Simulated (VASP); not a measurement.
Data:

```
Cu
1.0
    4.44767     0.00000     0.00000
    2.96511     3.31509     0.00000
    0.00000     0.00000    24.83370
Cu
12
Cartesian
  2.58024   1.15392   8.07412
  4.82181   2.15638   8.75054
  7.05803   3.15645   9.53245
  1.83928   0.82255  10.39649
  4.06771   1.81914  11.19384
  6.30037   2.81761  12.00736
  1.11241   0.49748  12.82633
  3.34506   1.49596  13.63985
  5.57350   2.49254  14.43720
  0.35475   0.15865  15.30125
  2.59097   1.15872  16.08316
  4.83254   2.16118  16.75957
```

Level of theory: PBE GGA, VASP's PBE PAW potentials (set 64) (plane waves; VASP 6.6.1). Run with PREC = Normal, 400 eV cut-off, 8×8×1 Γ-centred mesh, first-order Methfessel-Paxton smearing of 0.10 eV, potentials Cu.

Q: What does the run give for the energy per atom (σ→0), band gap (on the k-mesh) with the smallest direct gap where there is one?

A: 
```
Item                                                        Result
------------------------  ----------------------------------------
band gap (on the k-mesh)  none (metal, semimetal or under 0.01 eV)
energy per atom (σ→0)                               -3.484 eV/atom
```

The absolute energy has meaning only against runs of the same code, potentials and settings.

The cell is a thin slab with vacuum, built from Cu (fcc): (210) face.
